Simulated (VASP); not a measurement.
VASP runs on Ba3ZnN2O (space group P4/mmm) share one base input (PBEsol GGA, plane waves, VASP's PBE PAW potentials (set 64)) and change the settings named in each case.

### POSCAR
```
Ba3ZnN2O
1
    4.0908430000     0.0000000000     0.0000000000
    0.0000000000     4.0908430000     0.0000000000
    0.0000000000     0.0000000000     9.1608720000
Ba Zn N O
3 1 2 1
Direct
  0.0000000000   0.0000000000   0.2178800000
  0.0000000000   0.0000000000   0.7821200000
  0.5000000000   0.5000000000   0.5000000000
  0.5000000000   0.5000000000   0.0000000000
  0.5000000000   0.5000000000   0.8005400000
  0.5000000000   0.5000000000   0.1994600000
  0.0000000000   0.0000000000   0.5000000000
```

KPOINTS:
```
Automatic mesh
0
Gamma
 6 6 3
```

INCAR:
```
SYSTEM = Ba3ZnN2O
PREC = Accurate; ENCUT = 400; LREAL = .FALSE.
LASPH = .TRUE.
EDIFF = 1E-6; NELM = 100; ALGO = Normal
LMAXMIX = 4
ISMEAR = -1; SIGMA = 0.02
GGA = PS
ISIF = 2
LWAVE = .FALSE.; LCHARG = .FALSE.
```

POTCAR, in this order: Ba_sv Zn N O (PBE.64 set). Program: vasp_std.

| change | E(σ→0) (eV/atom) | pressure (GPa) | largest force (eV/Å) |
|---|---|---|---|
| base run | -5.4056 | -1.86 | 0.046 |
| GGA removed, POTCAR Ba_sv Zn N O (LDA.64 set) | -5.7389 | -3.99 | 0.185 |
| GGA_COMPAT = .FALSE., LNONCOLLINEAR = .TRUE., LSORBIT = .TRUE., MAGMOM = 0.0 0.0 0.0 0.0 0.0 0.0 0.0 0.0 0.0 0.0 0.0 0.0 0.0 0.0 0.0 0.0 0.0 0.0 0.0 0.0 0.0, program vasp_ncl | -5.4913 | -1.91 | 0.043 |
| KPOINTS 2×2×1 Γ-centred mesh | -5.3097 | -1.11 | 0.450 |
| LDAU = .TRUE., LDAUJ = 0 0 0 0, LDAUL = -1 2 -1 -1, LDAUTYPE = 2, LDAUU = 0 4.0 0 0 | -5.3518 | [?] | [?] |

### Question
Fill in the missing entries.

### Answer

- LDAU = .TRUE., LDAUJ = 0 0 0 0, LDAUL = -1 2 -1 -1, LDAUTYPE = 2, LDAUU = 0 4.0 0 0, pressure (GPa): -2.30
- LDAU = .TRUE., LDAUJ = 0 0 0 0, LDAUL = -1 2 -1 -1, LDAUTYPE = 2, LDAUU = 0 4.0 0 0, largest force (eV/Å): 0.302

Energies of different potentials or functionals have different zeros.  Unless said otherwise, spin-orbit coupling is left out, though it shifts the bands of the heavy elements here. At 400 eV the pressure can carry a Pulay error.

Left out are runs that ran out of time, are held back, or changed the cell or the kind of run, fixed moments of cells without a moment, rows past the twelfth, gaps on odd meshes, pressures of charged cells and columns that move by less than the noise.

The structure comes from a computed database's Ba3ZnN2O entry; how it stands against other phases isn't given here. The cell was not relaxed at this level, its lattice was scaled by up to 2.5 %.
